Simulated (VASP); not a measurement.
# Nb4H2S8N in VASP: further runs

Runs on Nb4H2S8N. Level: PBE. Tasks: single point.

Program: VASP 6.6.1. These are calculated values, not measurements. Logs are shortened: lines on timing, memory, paths and dates and some standing lists are left out, and cuts for length are marked.

### Step 1. The structure

The cell holds a slab with vacuum, 15 atoms: a = 6.700 Å, b = 6.700 Å, c = 14.150 Å, α = 90.00°, β = 90.00°, γ = 120.00°.

The cell was built by a generator and needn't be a form met in nature.

### Step 2. Single point, PBE

The input, INCAR:

```
ALGO = Fast
EDIFF = 1E-6
ENCUT = 520
GGA = PE
ISIF = 2
ISMEAR = -1
LASPH = T
LCHARG = T
LELF = T
LREAL = Auto
LVHAR = T
LWAVE = F
NBANDS = 66
NELM = 100
PREC = Accurate
SIGMA = 0.15
```

The input, KPOINTS:

```
k-points
0
Gamma
  2 2 1
```

The input, POSCAR:

```
Nb4H2S8N
1.0
    6.7000000000      0.0000000000      0.0000000000
   -3.3500000000      5.8023700000      0.0000000000
    0.0000000000      0.0000000000     14.1500000000
Nb S N H
4 8 1 2
Direct
   -0.0076886871     -0.0300415134      0.1779289694
    0.0087577946      0.4785832585      0.1928976956
    0.4871696355     -0.0262860757      0.1779594442
    0.4862165480      0.4604535851      0.1778619742
    0.3187384194      0.1328165591      0.2913822914
    0.3225153102      0.1347235711      0.0651392937
    0.3976713990      0.6727655135      0.2958628670
    0.3189526514      0.6333925754      0.0730234004
    0.8126639551      0.1175585707      0.2884368549
    0.8304323705      0.1491425593      0.0744152431
    0.8107443990      0.6424968076      0.2882097596
    0.8299227378      0.6285587956      0.0744082472
    0.1268932650      0.5387804352      0.3498001968
    0.1019356021      0.6540371657      0.3885690384
    0.0996696995      0.3989732922      0.3894051243
```

Potentials or basis: VASP PAW PBE potentials, release 64 (Nb_sv, S, N, H).

On the command line:

```
cat potpaw_PBE.64/Nb_sv/POTCAR potpaw_PBE.64/S/POTCAR potpaw_PBE.64/N/POTCAR potpaw_PBE.64/H/POTCAR > POTCAR
mpirun -np 1 vasp_std > vasp.out
```

OUTCAR:

```text
EDIFF = 1E-6
   ENCUT = 520
   GGA = PE
   ISIF = 2
   ISMEAR = -1
   LASPH = T
   LREAL = Auto
   NELM = 100
   PREC = Accurate

 ion  position               nearest neighbor table
   1  0.992  0.970  0.178-  11 2.46   9 2.46  10 2.46  12 2.46   5 2.48   6 2.49
   2  0.009  0.479  0.193-  13 2.32   8 2.47   9 2.50  11 2.50  12 2.54  10 2.54   7 2.69
   3  0.487  0.974  0.178-   7 2.45   9 2.45   8 2.47  10 2.47   6 2.47   5 2.49
   4  0.486  0.460  0.178-  11 2.45   7 2.45   8 2.47   6 2.47  12 2.47   5 2.49
   5  0.319  0.133  0.291-   1 2.48   3 2.49   4 2.49
   6  0.323  0.135  0.065-   4 2.47   3 2.47   1 2.49
   7  0.398  0.673  0.296-  13 1.75   3 2.45   4 2.45   2 2.69
   8  0.319  0.633  0.073-   4 2.47   3 2.47   2 2.47
   9  0.813  0.118  0.288-   3 2.45   1 2.46   2 2.50
  10  0.830  0.149  0.074-   1 2.46   3 2.47   2 2.54
  11  0.811  0.642  0.288-   4 2.45   1 2.46   2 2.50
  12  0.830  0.629  0.074-   1 2.46   4 2.47   2 2.54
  13  0.127  0.539  0.350-  15 1.03  14 1.03   7 1.75   2 2.32
  14  0.102  0.654  0.389-  13 1.03
  15  0.100  0.399  0.389-  13 1.03

  LATTYP: Found a hexagonal cell.
 ALAT       =     6.7000000000
 C/A-ratio  =     2.1119402985

  Lattice vectors:

 A1 = (   6.7000000000,   0.0000000000,   0.0000000000)
 A2 = (  -3.3500000000,   5.8023700000,   0.0000000000)
 A3 = (   0.0000000000,   0.0000000000,  14.1500000000)

Analysis of symmetry for initial positions (statically):
=====================================================================
 Subroutine PRICEL returns:
 Original cell was already a primitive cell.

 Routine SETGRP: Setting up the symmetry group for a
 hexagonal supercell.

 Subroutine GETGRP returns: Found  1 space group operations
 (whereof  1 operations were pure point group operations)
 out of a pool of 24 trial point group operations.

The static configuration has the point symmetry C_1 .

Analysis of symmetry for dynamics (positions and initial velocities):
=====================================================================
 Subroutine PRICEL returns:
 Original cell was already a primitive cell.

 Routine SETGRP: Setting up the symmetry group for a
 hexagonal supercell.

 Subroutine GETGRP returns: Found  1 space group operations
 (whereof  1 operations were pure point group operations)
 out of a pool of 24 trial point group operations.

The dynamic configuration has the point symmetry C_1 .

[... 119 lines left out ...]
   EFERMI_NEDOS =   21; number of points for ismear=-14 and -15
   IALGO  =     68    algorithm
   IMIX   =      4    mixing-type and parameters
     AMIX     =   0.40;   BMIX     =  1.00
     AMIX_MAG =   1.60;   BMIX_MAG =  1.00
  volume/ion in A,a.u.               =      36.67       247.48
  Fermi-wavevector in a.u.,A,eV,Ry     =   0.948543  1.792487 12.241632  0.899735
  Thomas-Fermi vector in A             =   2.076742
   LORBIT       =      0    0 simple, 1 ext, 2 COOP (PROOUT), +10 PAW based schemes
   GGA     = PE    functional components
   LHFCALC =     F    Hartree Fock is set to
   AEXX    =    0.0000 exact exchange contribution
   IVDW    =     0    specifies the selected vdW correction
   LEPSILON=     F    determine dielectric tensor
   LRPA    =     F    only Hartree local field effects (RPA)
 non-spin polarized calculation
 RMM-DIIS sequential band-by-band and
  energy-cutoff  :      520.00
  volume of cell :      550.09
 maximum number of plane-waves:     14810
 NGX is ok and might be reduce to    50
   NGX = 25   NGY = 25   NGZ = 53

 number of electron     107.0000003 magnetization

 Free energy of the ion-electron system (eV)
  ---------------------------------------------------
  ext. energy  EPLUGINS =         0.00000000
  ---------------------------------------------------
  free energy    TOTEN  =      -101.14431280 eV

  energy without entropy =     -100.69893204  energy(sigma->0) =     -100.92162242

 E-fermi :   0.1677     XC(G=0):  -5.3449

 val. band max:        0.1583784449   @ k =   0.0000   0.0000   0.0000
 cond. band min:       0.4826148754   @ k =   0.0000   0.5000   0.0000
 fundamental gap:      0.3242364306
 Fermi energy:         0.1676695902

 k-point     1 :       0.0000    0.0000    0.0000
  band No.  band energies     occupation
      1     -55.0780      2.00000
      2     -54.8224      2.00000
      3     -54.8000      2.00000
      4     -54.7902      2.00000
      5     -31.3180      2.00000
      6     -31.2077      2.00000
[... 261 lines left out ...]
     64       3.4425      0.00000
     65       3.5864      0.00000
 [bands above 65 left out]

------------------------ aborting loop because EDIFF is reached ----------------------------------------

  FORCE on cell =-STRESS in cart. coord.  units (eV):
  Direction    XX          YY          ZZ          XY          YZ          ZX
  --------------------------------------------------------------------------------------
  -------------------------------------------------------------------------------------
  Total        5.5392683      5.0983986     -0.6319427      0.3203457      0.0213005      0.1094424
  in kB       16.1334155     14.8493590     -1.8405669      0.9330239      0.0620389      0.3187569
  external PRESSURE =       9.7140692 kB  Pullay stress =       0.0000000 kB

 VOLUME and BASIS-vectors are now :
 -----------------------------------------------------------------------------
  energy-cutoff  :      520.00
  volume of cell :      550.09
      direct lattice vectors                 reciprocal lattice vectors
     6.700000000  0.000000000  0.000000000     0.149253731  0.086171685  0.000000000
    -3.350000000  5.802370000  0.000000000     0.000000000  0.172343370  0.000000000
     0.000000000  0.000000000 14.150000000     0.000000000  0.000000000  0.070671378

 POSITION                                       TOTAL-FORCE (eV/Angst)
 -----------------------------------------------------------------------------------
      3.39912      5.62806      2.51769        -0.016491     -0.009168      0.017603
     -1.54458      2.77692      2.72950         0.025085      0.013318     -0.013036
      0.00209      5.64985      2.51813        -0.015243      0.013949     -0.027682
      1.71513      2.67172      2.51675         0.007308     -0.007474     -0.031012
      1.69061      0.77065      4.12306        -0.010879      0.001022     -0.023282
      1.70953      0.78172      0.92172        -0.006170     -0.003338      0.015801
      0.41063      3.90363      4.18646        -0.071844     -0.062815      0.079786
      0.01512      3.67518      1.03328        -0.000443      0.001164      0.045588
      5.05103      0.68212      4.08138         0.001718     -0.049082     -0.042926
      5.06427      0.86538      1.05298         0.009929     -0.019416      0.037278
      3.27962      3.72800      4.07817         0.016411      0.023172     -0.018780
      3.45481      3.64713      1.05288        -0.018043      0.026374      0.036717
     -0.95473      3.12620      4.94967         0.070639      0.080193     -0.053369
     -1.50806      3.79497      5.49825         0.008148     -0.021747     -0.009318
     -0.66877      2.31499      5.51008        -0.000124      0.013848     -0.013369
 -----------------------------------------------------------------------------------
    total drift:                                0.000300     -0.008350     -0.000675

  FREE ENERGIE OF THE ION-ELECTRON SYSTEM (eV)
  ---------------------------------------------------
  free  energy   TOTEN  =      -101.1443128038 eV

  energy  without entropy=     -100.6989320444  energy(sigma->0) =     -100.92162242
```

Run time: 13 min. Hardware: 1 thread of Intel Xeon Platinum 8488C (Sapphire Rapids), shared host; peak memory 0.63 GiB.

Results:

```yaml
Free_energy: -101.1443 eV
Largest_force: 0.124 eV/Å
Band_gap_on_the_k_mesh: none (metal or under the smearing width)
```

Forces in eV/Å, atoms in the order of the input:
```
Nb  -0.016 -0.009  0.018
Nb   0.025  0.013 -0.013
Nb  -0.015  0.014 -0.028
Nb   0.007 -0.007 -0.031
S   -0.011  0.001 -0.023
S   -0.006 -0.003  0.016
S   -0.072 -0.063  0.080
S    0.000  0.001  0.046
S    0.002 -0.049 -0.043
S    0.010 -0.019  0.037
S    0.016  0.023 -0.019
S   -0.018  0.026  0.037
N    0.071  0.080 -0.053
H    0.008 -0.022 -0.009
H    0.000  0.014 -0.013
```

Levels at points of the mesh, in eV from the Fermi level:
```
           k point  band 50  band 51  band 52  band 53  band 54  band 55  band 56  band 57  band 58  band 59
(0.00, 0.00, 0.00)    -1.42    -1.35    -0.36    -0.24    -0.01     0.87     1.66     2.47     2.54     2.65
(0.50, 0.00, 0.00)    -1.41    -1.14    -0.56    -0.37    -0.13     0.86     1.53     2.11     2.42     2.66
(0.00, 0.50, 0.00)    -1.34    -1.19    -0.30    -0.24    -0.16     0.31     1.59     2.23     2.36     2.61
(0.50, 0.50, 0.00)    -1.33    -1.19    -0.30    -0.25    -0.16     0.32     1.60     2.23     2.36     2.61
```

Caveat: the k mesh is coarse (spacing up to 0.54 Å⁻¹), so the values aren't converged.

### Step 3. Single point, PBE

The input, INCAR:

```
SYSTEM = Nb4H2S8N
ALGO     = Fast           ! electronic algorithm
EDIFF    = 1E-7           ! SCF threshold, eV
ENCUT    = 520            ! plane-wave cutoff, eV
GGA      = PE             ! functional
ISIF     = 2              ! what is computed and relaxed
ISMEAR   = -1             ! smearing method
LASPH    = .True.         ! aspherical terms in the spheres
LCHARG   = .True.         ! write CHGCAR
LELF     = .True.         ! ELF
LREAL    = Auto         
LVHAR    = .True.       
LWAVE    = .False.        ! write WAVECAR
NBANDS   = 66             ! bands
NELM     = 100            ! most SCF steps
PREC     = Accurate       ! precision mode
SIGMA    = 0.15           ! smearing width, eV
```

The input, KPOINTS:

```
k-points
0
Gamma
  2 2 1
  0 0 0
```

The input, POSCAR:

```
Nb4H2S8N
1.0
    6.7000000000      0.0000000000      0.0000000000
   -3.3500000000      5.8023700000      0.0000000000
    0.0000000000      0.0000000000     14.1500000000
Nb S N H
4 8 1 2
Direct
   -0.0070636070     -0.0369331842      0.1790812721
   -0.0124094519      0.4743751260      0.1952296820
    0.5005047417     -0.0213188749      0.1807561837
    0.4952490641      0.4668264864      0.1798233216
    0.3210232890      0.1467331452      0.2877243816
    0.3486761840      0.1534717710      0.0691943463
    0.4102354770      0.6907694614      0.2905653710
    0.3163538216      0.6336031656      0.0668621908
    0.8310185666      0.1137983272      0.2886784452
    0.8111616983      0.1034577250      0.0772720848
    0.8006163359      0.6340684927      0.2780565371
    0.7973648006      0.6182818400      0.0678091873
    0.1247624205      0.5727487216      0.3509469965
    0.1410601207      0.7102097936      0.3979293286
    0.0879396642      0.3985957462      0.3900918728
```

Potentials or basis: VASP PAW PBE potentials, release 64 (Nb_sv, S, N, H).

On the command line:

```
cat potpaw_PBE.64/Nb_sv/POTCAR potpaw_PBE.64/S/POTCAR potpaw_PBE.64/N/POTCAR potpaw_PBE.64/H/POTCAR > POTCAR
mpirun -np 1 vasp_std > vasp.out
```

It took 10 min on 1 thread of Intel Xeon Platinum 8488C (Sapphire Rapids), shared host; peak memory 0.65 GiB.

The run converged. Its results:

```yaml
Free_energy: -99.1930 eV
Largest_force: 3.827 eV/Å
Band_gap_on_the_k_mesh: none (metal or under the smearing width)
```

Forces on the atoms (eV/Å):
```
Nb   0.598  0.051 -1.269
Nb   1.837 -0.019 -1.658
Nb  -1.260 -0.125 -0.727
Nb  -2.435 -0.453 -1.581
S    0.394 -0.592  1.030
S   -0.671 -1.115 -0.495
S   -1.410 -1.547  1.333
S   -0.434 -0.048  1.425
S   -0.274  0.728  0.791
S    0.454  1.774 -1.047
S    0.640  0.809  2.822
S    1.666  0.602 -0.003
N    1.598 -1.671  2.056
H    0.508 -1.753 -1.302
H   -1.212  3.359 -1.375
```

Levels at points of the mesh, in eV from the Fermi level:
```
           k point  band 51  band 52  band 53  band 54  band 55  band 56  band 57  band 58
(0.00, 0.00, 0.00)    -1.20    -0.35    -0.12     0.01     0.80     1.63     2.16     2.41
(0.50, 0.00, 0.00)    -1.18    -0.67    -0.30    -0.13     0.78     1.55     2.10     2.19
(0.00, 0.50, 0.00)    -1.20    -0.34    -0.25    -0.10     0.24     1.40     2.18     2.34
(0.50, 0.50, 0.00)    -1.22    -0.43    -0.42    -0.22     0.40     1.69     2.09     2.33
```

Caveat: the k mesh is coarse (spacing up to 0.54 Å⁻¹), so the values aren't converged.

### Step 4. Single point, PBE

The input, INCAR:

```
SYSTEM = Nb4H2S8N
  PREC = Accurate
  ENCUT = 520
  EDIFF = 1E-7
  ISMEAR = -1
  SIGMA = 0.15
  LREAL = Auto
  LASPH = .True.
  NELM = 100
  ALGO = Fast
  ISIF = 2
  LWAVE = .False.
  LCHARG = .False.
  GGA = PE
  NBANDS = 66
```

The input, KPOINTS:

```
regular mesh
0
Gamma
  2 2 1
  0 0 0
```

The input, POSCAR:

```
Nb4H2S8N
1.0
    6.7000000000      0.0000000000      0.0000000000
   -3.3500000000      5.8023700000      0.0000000000
    0.0000000000      0.0000000000     14.1500000000
Nb S N H
4 8 1 2
Direct
   -0.0036090967     -0.0435167009      0.1777314488
   -0.0261850860      0.4694805743      0.1940918728
    0.5086298017     -0.0168896503      0.1822756184
    0.4931117757      0.4712384767      0.1787067138
    0.3244467352      0.1523860078      0.2898657244
    0.3582769555      0.1558673439      0.0701272085
    0.3983979214      0.6891839024      0.2921413428
    0.3074379714      0.6329654951      0.0691236749
    0.8504794091      0.1196752362      0.2932720848
    0.8101191507      0.0831039730      0.0737314488
    0.8020937052      0.6365157686      0.2840706714
    0.7894106039      0.6164032973      0.0613003534
    0.1445880709      0.6011164404      0.3495477032
    0.1100314220      0.7303912022      0.3613498233
    0.1089204104      0.4846467909      0.4014346290
```

On the command line:

```
cat potpaw_PBE.64/Nb_sv/POTCAR potpaw_PBE.64/S/POTCAR potpaw_PBE.64/N/POTCAR potpaw_PBE.64/H/POTCAR > POTCAR
mpirun -np 1 vasp_std > vasp.out
```

It took 11 min on 1 thread of Intel Xeon Platinum 8488C (Sapphire Rapids), shared host; peak memory 0.65 GiB.

Results (log left out):

* Free energy: -99.5199 eV
* Largest force: 2.477 eV/Å
* Band gap on the k mesh: none (metal or under the smearing width)

Forces in eV/Å, atoms in the order of the input:
```
Nb   0.135  0.304 -0.636
Nb   1.934 -0.491 -1.468
Nb  -0.797 -0.128 -0.380
Nb  -1.349 -0.274 -0.860
S    0.537 -0.628  0.375
S   -0.872 -1.236 -0.430
S    0.133 -0.376  0.616
S   -0.334 -0.029  1.319
S   -0.682  0.454 -0.173
S    0.058  2.126 -0.725
S   -0.354  0.325  1.341
S    1.598  0.455  0.799
N   -0.020 -0.563 -0.914
H    0.101  0.401  0.671
H   -0.089 -0.341  0.464
```

Levels at points of the mesh, in eV from the Fermi level:
| k point | band 50 | band 51 | band 52 | band 53 | band 54 | band 55 | band 56 | band 57 | band 58 | band 59 |
| --- | --- | --- | --- | --- | --- | --- | --- | --- | --- | --- |
| (0.00, 0.00, 0.00) | -1.21 | -1.03 | -0.34 | -0.19 | -0.03 | 0.64 | 1.77 | 2.09 | 2.32 | 2.61 |
| (0.50, 0.00, 0.00) | -1.20 | -1.08 | -0.60 | -0.34 | 0.02 | 0.66 | 1.62 | 1.92 | 2.25 | 2.40 |
| (0.00, 0.50, 0.00) | -1.24 | -1.18 | -0.39 | -0.28 | -0.14 | 0.24 | 1.50 | 1.99 | 2.17 | 2.35 |
| (0.50, 0.50, 0.00) | -1.36 | -1.11 | -0.52 | -0.39 | -0.09 | 0.24 | 1.70 | 1.98 | 2.22 | 2.38 |

Caveat: the k mesh is coarse (spacing up to 0.54 Å⁻¹), so the values aren't converged.

### Step 5. Single point, PBE

The input, INCAR:

```
PREC = Accurate
ENCUT = 520
EDIFF = 1E-6
ISMEAR = -1
SIGMA = 0.15
LREAL = Auto
LASPH = T
NELM = 100
ALGO = Fast
ISIF = 2
LWAVE = F
LCHARG = F
GGA = PE
NBANDS = 66
```

The input, KPOINTS:

```
regular mesh
0
Gamma
  2 2 1
```

The input, POSCAR:

```
Nb4H2S8N
1.0
    6.7000000000      0.0000000000      0.0000000000
   -3.3500000000      5.8023700000      0.0000000000
    0.0000000000      0.0000000000     14.1500000000
Nb S N H
4 8 1 2
Direct
    0.0010958088     -0.0482561436      0.1751448763
   -0.0317610451      0.4627764172      0.1900424028
    0.5123389287     -0.0133221425      0.1829187279
    0.4837682494      0.4736857525      0.1758586572
    0.3297952879      0.1480084862      0.2943462898
    0.3469173963      0.1398049418      0.0682120141
    0.3910890500      0.6813422791      0.2960706714
    0.2944410204      0.6318969662      0.0790459364
    0.8638481153      0.1325320516      0.2968692580
    0.8259579233      0.0957367421      0.0659363958
    0.8041025446      0.6448916563      0.2983886926
    0.8060605267      0.6213150833      0.0597526502
    0.1349259317      0.6112846992      0.3494840989
    0.1638618681      0.7655147810      0.3782826855
    0.1019639083      0.5060173688      0.4054628975
```

On the command line:

```
cat potpaw_PBE.64/Nb_sv/POTCAR potpaw_PBE.64/S/POTCAR potpaw_PBE.64/N/POTCAR potpaw_PBE.64/H/POTCAR > POTCAR
mpirun -np 1 vasp_std > vasp.out
```

It took 8.1 min on 1 thread of Intel Xeon Platinum 8488C (Sapphire Rapids), shared host; peak memory 0.64 GiB.

Results (log left out):

* Free energy: -99.8391 eV
* Largest force: 1.747 eV/Å
* Band gap on the k mesh: none (metal or under the smearing width)

Forces in eV/Å, atoms in the order of the input:
```
Nb  -0.797  0.471  0.762
Nb   0.493  0.084  0.098
Nb   0.037  0.012 -0.025
Nb   0.784 -0.554  0.479
S    0.363 -0.317 -0.868
S   -0.519 -0.358  0.081
S    1.077  0.233  0.083
S    0.188  0.043  0.014
S   -0.779 -0.073 -1.244
S   -0.514  1.337  0.698
S   -0.707 -0.189 -1.586
S    0.503 -0.142  1.329
N    0.014  0.435  0.269
H   -0.244  0.015 -0.399
H    0.100 -0.998  0.311
```

Levels at points of the mesh, in eV from the Fermi level:
| k point | band 51 | band 52 | band 53 | band 54 | band 55 | band 56 | band 57 | band 58 |
| --- | --- | --- | --- | --- | --- | --- | --- | --- |
| (0.00, 0.00, 0.00) | -0.93 | -0.38 | -0.32 | -0.05 | 0.52 | 1.53 | 2.13 | 2.42 |
| (0.50, 0.00, 0.00) | -0.84 | -0.56 | -0.35 | 0.11 | 0.56 | 1.42 | 1.80 | 2.18 |
| (0.00, 0.50, 0.00) | -1.09 | -0.37 | -0.21 | -0.14 | 0.08 | 1.37 | 1.93 | 1.98 |
| (0.50, 0.50, 0.00) | -0.78 | -0.59 | -0.22 | -0.04 | 0.25 | 1.66 | 1.86 | 2.16 |

Caveat: the k mesh is coarse (spacing up to 0.54 Å⁻¹), so the values aren't converged.
